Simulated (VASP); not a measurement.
# NiTe2 (Melonite) with PBEsol + U: from relaxation to properties, part 2 of 11

What structure and properties does PBEsol + U give NiTe2 (Melonite), and how near are they to the measured ones? The start is a cell from a database of measured crystal structures.

VASP 6.6.1, plane waves and PAW; the level of theory is named at each step.

Still holding for the runs below: The k-mesh is coarse for a metal. A U on the itinerant d states of such a compound is hard to justify; it moves the bands at the Fermi level.

So far. Step 2 (Magnetic order: ferromagnetic): The moments fall under 0.1 μB, and the mesh shows no gap.

The database entry behind the starting cell differs from later determinations by our own check (c about 0.7 % long), so it need not match the best structure at ambient conditions.

### 3. Magnetic order: antiferromagnetic, q = (0, 0, 1/2)

This step: PBEsol, DFT+U (Ni d 5 eV), spin-polarised from an antiferromagnetic start; plane waves and PAW (Ni, Te) (VASP 6.6.1).

System of this step: NiTe2 (Melonite). The structure is trigonal, space group P-3m1 (No. 164). The conventional cell has a = 3.861 Å, b = 3.861 Å, c = 5.297 Å, α = 90.00°, β = 90.00°, γ = 120.00°. Ni has 6 Te at 2.59 Å nearest. Te has 3 Ni at 2.59 Å nearest. Farther neighbours and most contacts between anions are not listed.

Next, a pattern with opposite moments, which needs a doubled cell; q is given in the reciprocal vectors of the primitive cell.

Contents of INCAR:

```
SYSTEM = NiTe2
PREC = Accurate
ENCUT = 400
EDIFF = 1E-06
NELM = 100
ISMEAR = 0
SIGMA = 0.05
LREAL = .FALSE.
ALGO = Normal
GGA = PS
NBANDS = 31
ISPIN = 2
MAGMOM = 1 -1 0 0 0 0
LDAU = .TRUE.
LDAUTYPE = 2
LDAUL = 2 -1
LDAUU = 5 0
LDAUJ = 0 0
LDAUPRINT = 1
LASPH = .TRUE.
LMAXMIX = 4
LORBIT = 11
LWAVE = .FALSE.
LCHARG = .FALSE.
KPAR = 8
ISIF = 2
```

Contents of POSCAR:

```
NiTe2
1.0
    3.8610000000      0.0000000000      0.0000000000
   -1.9305000000      3.3437240840      0.0000000000
    0.0000000000      0.0000000000     10.5940000000
Ni Te
2 4
Direct
    0.0000000000      0.0000000000      0.0000000000
    0.0000000000      0.0000000000      0.5000000000
    0.3333333333      0.6666666667      0.1250000000
    0.3333333333      0.6666666667      0.6250000000
    0.6666666667      0.3333333333      0.3750000000
    0.6666666667      0.3333333333      0.8750000000
```

Contents of KPOINTS:

```
Automatic mesh
0
Gamma
7 7 2
0 0 0
```

PAW data sets: Ni and Te (PBE family, release 64).

Run with:

```sh
$ mpirun -np 8 vasp_std
```

Log:

```text
[banner, memory and clock lines left out]
running    8 mpi-ranks, on    1 nodes
 distrk:  each k-point on    1 cores,    8 groups
 distr:  one band on    1 cores,    1 groups

 POSCAR found type information on POSCAR NiTe
 POSCAR found :  2 types and       6 ions
 [... a notice as in an earlier step ...]

 [... a notice as in an earlier step ...]

 LDA part: xc-table for (Slater+PW92), standard interpolation
 POSCAR, INCAR and KPOINTS ok, starting setup
 FFT: planning ... GRIDC
 FFT: planning ... GRID_SOFT
 FFT: planning ... GRID
 WAVECAR not read
 entering main loop
       N       E                     dE             d eps       ncg     rms          rms(c)
DAV:   1     0.251277717597E+03    0.25128E+03   -0.15182E+04  1984   0.109E+03
DAV:   2    -0.138017820431E+01   -0.25266E+03   -0.24251E+03  2124   0.261E+02
DAV:   3    -0.216107185546E+02   -0.20231E+02   -0.19785E+02  2347   0.892E+01
DAV:   4    -0.221568078550E+02   -0.54609E+00   -0.54488E+00  2400   0.146E+01
DAV:   5    -0.221735613199E+02   -0.16753E-01   -0.16746E-01  2564   0.267E+00    0.166E+01
DAV:   6    -0.228683276865E+02   -0.69477E+00   -0.86844E+00  2278   0.489E+01    0.123E+01
DAV:   7    -0.225601334523E+02    0.30819E+00   -0.88223E+00  2341   0.600E+01    0.991E+00
DAV:   8    -0.219749001450E+02    0.58523E+00   -0.29567E+00  2288   0.292E+01    0.234E+00
DAV:   9    -0.220224827044E+02   -0.47583E-01   -0.23898E-01  2573   0.480E+00    0.124E+00
DAV:  10    -0.220292707498E+02   -0.67880E-02   -0.26970E-02  2446   0.150E+00    0.713E-01
DAV:  11    -0.220317293968E+02   -0.24586E-02   -0.87228E-03  2796   0.741E-01    0.266E-01
DAV:  12    -0.220319457643E+02   -0.21637E-03   -0.25795E-03  2444   0.592E-01    0.150E-01
DAV:  13    -0.220318651990E+02    0.80565E-04   -0.48653E-04  2796   0.311E-01    0.557E-02
DAV:  14    -0.220318896527E+02   -0.24454E-04   -0.10443E-04  2701   0.910E-02    0.308E-02
DAV:  15    -0.220318919024E+02   -0.22498E-05   -0.20006E-05  2834   0.583E-02    0.108E-02
DAV:  16    -0.220318924017E+02   -0.49923E-06   -0.53400E-06  2081   0.193E-02
   1 F= -.22031892E+02 E0= -.22030955E+02  d E =-.187382E-02  mag=    -0.0000
```

The job ended after 46 s (8 MPI ranks of AMD EPYC 7R43, shared host; peak memory 2.1 GiB).

Parts of OUTCAR (step 3):

```text
  LATTYP: Found a hexagonal cell.
 ALAT       =     3.8610000000
 C/A-ratio  =     2.7438487438

The static configuration has the point symmetry D_3d.

 Found     16 irreducible k-points:

   k-points           NKPTS =     16   k-points in BZ     NKDIM =     16   number of bands    NBANDS=     31

   dimension x,y,z NGX =    28 NGY =   28 NGZ =   70
   dimension x,y,z NGXF=    56 NGYF=   56 NGZF=  140

   ENCUT  =  400.0 eV  29.40 Ry    5.42 a.u.   6.30  6.30 17.28*2*pi/ulx,y,z

   NELECT =      44.0000    total number of electrons

atom =   1  type =  1  l = 2

 onsite density matrix

spin component  1

  0.8744  0.0000 -0.0000  0.0798 -0.0000
  0.0000  0.8247 -0.0000  0.0000  0.0798
 -0.0000 -0.0000  0.9300 -0.0000 -0.0000
  0.0798  0.0000 -0.0000  0.8247  0.0000
 -0.0000  0.0798 -0.0000  0.0000  0.8744

spin component  2

  0.8746  0.0000 -0.0000  0.0795 -0.0000
  0.0000  0.8250 -0.0000  0.0000  0.0795
 -0.0000 -0.0000  0.9299 -0.0000 -0.0000
  0.0795  0.0000 -0.0000  0.8250  0.0000
 -0.0000  0.0795 -0.0000  0.0000  0.8746

 occupancies and eigenvectors

  o =  0.7660  v =  0.0000  0.8056 -0.0000 -0.0000 -0.5925  0.0000  0.0000  0.0000  0.0000  0.0000      0.0000  0.0000  0.0000  0.0000  0.0000  0.0000  0.0000  0.0000  0.0000  0.0000
  o =  0.7660  v = -0.5925  0.0000 -0.0000  0.8056 -0.0000  0.0000  0.0000  0.0000  0.0000  0.0000      0.0000  0.0000  0.0000  0.0000  0.0000  0.0000  0.0000  0.0000  0.0000  0.0000
  o =  0.7666  v =  0.0000  0.0000  0.0000  0.0000  0.0000  0.0000  0.8055 -0.0000 -0.0000 -0.5926      0.0000  0.0000  0.0000  0.0000  0.0000  0.0000  0.0000  0.0000  0.0000  0.0000
  o =  0.7666  v =  0.0000  0.0000  0.0000  0.0000  0.0000 -0.5926  0.0000 -0.0000  0.8055 -0.0000      0.0000  0.0000  0.0000  0.0000  0.0000  0.0000  0.0000  0.0000  0.0000  0.0000
  o =  0.9299  v =  0.0000  0.0000  0.0000  0.0000  0.0000  0.0000 -0.0000 -1.0000 -0.0000 -0.0000      0.0000  0.0000  0.0000  0.0000  0.0000  0.0000  0.0000  0.0000  0.0000  0.0000
  o =  0.9300  v =  0.0000 -0.0000 -1.0000 -0.0000 -0.0000  0.0000  0.0000  0.0000  0.0000  0.0000      0.0000  0.0000  0.0000  0.0000  0.0000  0.0000  0.0000  0.0000  0.0000  0.0000
  o =  0.9331  v =  0.0000  0.0000  0.0000  0.0000  0.0000  0.0000  0.5926 -0.0000  0.0000  0.8055      0.0000  0.0000  0.0000  0.0000  0.0000  0.0000  0.0000  0.0000  0.0000  0.0000
  o =  0.9331  v =  0.0000  0.0000  0.0000  0.0000  0.0000 -0.8055  0.0000  0.0000 -0.5926  0.0000      0.0000  0.0000  0.0000  0.0000  0.0000  0.0000  0.0000  0.0000  0.0000  0.0000
  o =  0.9331  v =  0.0000  0.5925 -0.0000  0.0000  0.8056  0.0000  0.0000  0.0000  0.0000  0.0000      0.0000  0.0000  0.0000  0.0000  0.0000  0.0000  0.0000  0.0000  0.0000  0.0000
  o =  0.9331  v = -0.8056  0.0000  0.0000 -0.5925  0.0000  0.0000  0.0000  0.0000  0.0000  0.0000      0.0000  0.0000  0.0000  0.0000  0.0000  0.0000  0.0000  0.0000  0.0000  0.0000

atom =   2  type =  1  l = 2

 onsite density matrix

spin component  1

  0.8746  0.0000 -0.0000  0.0795 -0.0000
  0.0000  0.8250 -0.0000  0.0000  0.0795
 -0.0000 -0.0000  0.9299 -0.0000 -0.0000
  0.0795  0.0000 -0.0000  0.8250 -0.0000
 -0.0000  0.0795 -0.0000 -0.0000  0.8746

spin component  2

  0.8744  0.0000 -0.0000  0.0798 -0.0000
  0.0000  0.8247 -0.0000  0.0000  0.0798
 -0.0000 -0.0000  0.9300 -0.0000 -0.0000
  0.0798  0.0000 -0.0000  0.8247 -0.0000
 -0.0000  0.0798 -0.0000 -0.0000  0.8744

 occupancies and eigenvectors

  o =  0.7660  v =  0.0000  0.0000  0.0000  0.0000  0.0000  0.0000  0.8056 -0.0000 -0.0000 -0.5925      0.0000  0.0000  0.0000  0.0000  0.0000  0.0000  0.0000  0.0000  0.0000  0.0000
  o =  0.7660  v =  0.0000  0.0000  0.0000  0.0000  0.0000 -0.5925  0.0000 -0.0000  0.8056 -0.0000      0.0000  0.0000  0.0000  0.0000  0.0000  0.0000  0.0000  0.0000  0.0000  0.0000
  o =  0.7666  v =  0.0000  0.8055 -0.0000 -0.0000 -0.5926  0.0000  0.0000  0.0000  0.0000  0.0000      0.0000  0.0000  0.0000  0.0000  0.0000  0.0000  0.0000  0.0000  0.0000  0.0000
  o =  0.7666  v = -0.5926  0.0000 -0.0000  0.8055 -0.0000  0.0000  0.0000  0.0000  0.0000  0.0000      0.0000  0.0000  0.0000  0.0000  0.0000  0.0000  0.0000  0.0000  0.0000  0.0000
  o =  0.9299  v =  0.0000  0.0000  1.0000  0.0000  0.0000  0.0000  0.0000  0.0000  0.0000  0.0000      0.0000  0.0000  0.0000  0.0000  0.0000  0.0000  0.0000  0.0000  0.0000  0.0000
  o =  0.9300  v =  0.0000  0.0000  0.0000  0.0000  0.0000  0.0000  0.0000  1.0000  0.0000  0.0000      0.0000  0.0000  0.0000  0.0000  0.0000  0.0000  0.0000  0.0000  0.0000  0.0000
  o =  0.9331  v =  0.0000  0.5926 -0.0000  0.0000  0.8055  0.0000  0.0000  0.0000  0.0000  0.0000      0.0000  0.0000  0.0000  0.0000  0.0000  0.0000  0.0000  0.0000  0.0000  0.0000
  o =  0.9331  v = -0.8055  0.0000  0.0000 -0.5926  0.0000  0.0000  0.0000  0.0000  0.0000  0.0000      0.0000  0.0000  0.0000  0.0000  0.0000  0.0000  0.0000  0.0000  0.0000  0.0000
  o =  0.9331  v =  0.0000  0.0000  0.0000  0.0000  0.0000  0.0000  0.5925 -0.0000  0.0000  0.8056      0.0000  0.0000  0.0000  0.0000  0.0000  0.0000  0.0000  0.0000  0.0000  0.0000
  o =  0.9331  v =  0.0000  0.0000  0.0000  0.0000  0.0000 -0.8056  0.0000  0.0000 -0.5925  0.0000      0.0000  0.0000  0.0000  0.0000  0.0000  0.0000  0.0000  0.0000  0.0000  0.0000

 E-fermi :   7.7662

 spin component 1
 k-point     1 :       0.0000    0.0000    0.0000
  band No.  band energies     occupation
    ...
     15       5.3716      1.00000
     16       6.0646      1.00000
     17       6.7838      1.00000
     18       7.6641      0.99805
     19       7.6641      0.99805
     20       8.2374      0.00000
     21       8.2374      0.00000
     22       8.6806      0.00000
     23       8.6806      0.00000
     24       9.4274      0.00000
    ...

 k-point     2 :       0.1429    0.0000    0.0000
  band No.  band energies     occupation
    ...
     17       6.5410      1.00000
     18       6.5794      1.00000
     19       7.2664      1.00000
     20       7.4322      1.00000
     21       7.6725      0.99596
     22       8.1934      0.00000
     23       8.4444      0.00000
     24       8.9608      0.00000
     25       9.3757      0.00000
     26       9.8720      0.00000
    ...

 k-point     3 :       0.2857    0.0000    0.0000
  band No.  band energies     occupation
    ...
     18       6.0949      1.00000
     19       6.1949      1.00000
     20       6.7816      1.00000
     21       6.8810      1.00000
     22       7.4093      1.00000
     23       8.3967      0.00000
     24       8.4118      0.00000
     25       8.9017      0.00000
     26       9.7282      0.00000
     27      11.6109      0.00000
    ...

 k-point     4 :       0.4286    0.0000    0.0000
  band No.  band energies     occupation
    ...
     18       5.3068      1.00000
     19       5.3504      1.00000
     20       5.8561      1.00000
     21       6.0802      1.00000
     22       7.4998      1.00000
     23       7.8549      0.00605
     24       8.1925      0.00000
     25       8.7981      0.00000
     26       9.7920      0.00000
     27      11.0978      0.00000
    ...

  Total       -4.6728488     -4.6728488     -4.1369832     -0.0000000      0.0000000      0.0000000
  in kB      -54.7396611    -54.7396611    -48.4623132     -0.0000000      0.0000000      0.0000000
  external PRESSURE =     -52.6472118 kB  Pullay stress =       0.0000000 kB

  energy-cutoff  :      400.00
  volume of cell :      136.77
      direct lattice vectors                 reciprocal lattice vectors
     3.861000000  0.000000000  0.000000000     0.259000259  0.149533869  0.000000000
    -1.930500000  3.343724084  0.000000000     0.000000000  0.299067739  0.000000000
     0.000000000  0.000000000 10.594000000     0.000000000  0.000000000  0.094393053

 POSITION                                       TOTAL-FORCE (eV/Angst)
 -----------------------------------------------------------------------------------
      0.00000      0.00000      0.00000        -0.000000     -0.000000     -0.000000
      0.00000      0.00000      5.29700        -0.000000     -0.000000     -0.000000
     -0.00000      2.22915      1.32425        -0.000000      0.000000     -0.403943
     -0.00000      2.22915      6.62125         0.000000      0.000000     -0.403943
      1.93050      1.11457      3.97275         0.000000     -0.000000      0.403943
      1.93050      1.11457      9.26975         0.000000      0.000000      0.403943
 -----------------------------------------------------------------------------------
    total drift:                               -0.000000     -0.000000      0.000000

  FREE ENERGIE OF THE ION-ELECTRON SYSTEM (eV)
  ---------------------------------------------------
  free  energy   TOTEN  =       -22.0318924017 eV

  energy  without entropy=      -22.0300185813  energy(sigma->0) =      -22.03095549

 total charge
# of ion       s       p       d       tot
------------------------------------------
    1        0.412   0.462   8.625   9.499
    2        0.412   0.462   8.625   9.499
    3        1.405   1.839   0.056   3.301
    4        1.405   1.839   0.056   3.301
    5        1.405   1.839   0.056   3.301
    6        1.405   1.839   0.056   3.301
--------------------------------------------------
tot          6.445   8.280  17.476  32.201

 magnetization (x)
# of ion       s       p       d       tot
------------------------------------------
    1       -0.000  -0.000  -0.001  -0.001
    2        0.000   0.000   0.001   0.001
    3       -0.000   0.000  -0.000   0.000
    4        0.000  -0.000   0.000  -0.000
    5        0.000  -0.000   0.000  -0.000
    6       -0.000   0.000  -0.000   0.000
--------------------------------------------------
tot          0.000   0.000   0.000   0.000

[... 1 part as in an earlier step ...]

[... 6 further parts left out ...]
```

At this level the cell is under a tension of 5.3 GPa, so at these settings it is away from equilibrium.

Numbers from this step:

```
SCF cycles              : 16
electrons               : 44
bands                   : 31
irreducible k-points    : 16
free energy (TOTEN)     : -22.03 eV
energy at zero smearing : -22.03 eV
pressure                : -5.265 GPa
```

Spin moment in the PAW sphere by atom:

```csv
atom,spin moment in the PAW sphere (μB)
Ni1,-0.0010
Ni2,0.0010
Te3,0.0000
Te4,0.0000
Te5,0.0000
Te6,0.0000
```

Force by atom:

```
atom  x (eV/Å)  y (eV/Å)  z (eV/Å)   size
 Ni1     0.000     0.000     0.000  0.000
 Ni2     0.000     0.000     0.000  0.000
 Te3     0.000     0.000    -0.404  0.404
 Te4     0.000     0.000    -0.404  0.404
 Te5     0.000     0.000     0.404  0.404
 Te6     0.000     0.000     0.404  0.404
```

The energy lies +0.0 meV an atom from the first pattern, a difference of sampling, since both runs hold the same state. The moments fall under 0.1 μB, and the mesh shows no gap.

(Continued in part 3 of 11.)

[Lines on the potential files, build, host, timing and source positions are cut from VASP's logs without a mark.]

[Logs are printed without paths, hosts, clocks, repeated set-up lines and the standing remarks that a program may print on its own settings, such as how far it seeks lower states.]

[Hosts, paths, dates, database ids (printed as entryN), source tags and the programs' standing remarks are cut or masked in the printed files.]

[A measured line is paired with the nearest computed mode of its activity, which favours agreement.]

[In band tables of VASP the shares of atoms and orbitals are scaled to a sum of 1 inside the atoms' spheres.]
